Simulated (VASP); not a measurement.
```xyz
4
Lattice="1.9039 -5.0312 0.0000 1.9039 5.0312 0.0000 0.0000 0.0000 3.7521" Properties=species:S:1:pos:R:3 pbc="T T T"
P      1.9039    -0.6440     0.9380
P      1.9039     0.6440     2.8141
Cu     1.9039    -3.5697     0.9380
Cu     1.9039     3.5697     2.8141
```

The base run (VASP): PBE GGA, plane waves, VASP's PBE PAW potentials (set 64). Run with 400 eV cut-off, 6×6×5 Γ-centred mesh, Gaussian smearing of 0.050 eV, potentials P Cu.

The base run took about 30 core-seconds. Times come from single runs on busy shared machines, so they are rough: good to a factor of about 2.

```
setting                                   cost over the base run  electronic steps  bands  pressure (GPa)
----------------------------------------  ----------------------  ----------------  -----  --------------
base run                                               reference                16     20           -9.65
ENCUT = 520, POTCAR P Cu_pv (PBE.64 set)    within a factor of 2                14     26          -10.01
ENCUT = 520                                 within a factor of 2                16     20           -9.36
ENCUT = 800, POTCAR P_h Cu (PBE.64 set)            about 3 times                15     20           -9.21
ENCUT = 800                                                    …                16     20               …
```

### Question
Fill in the missing entries.

### Answer

- ENCUT = 800, cost over the base run: about 4 times
- ENCUT = 800, pressure (GPa): -9.34

The base run's pressure lies -0.30 GPa from that at 750 eV (Pulay error).

Left out are runs that failed, have no time on record or changed the cell.

The structure was generated: CuP was put into the CrB type (Cmcm), which need not be its known phase. The cell was not relaxed at this level.
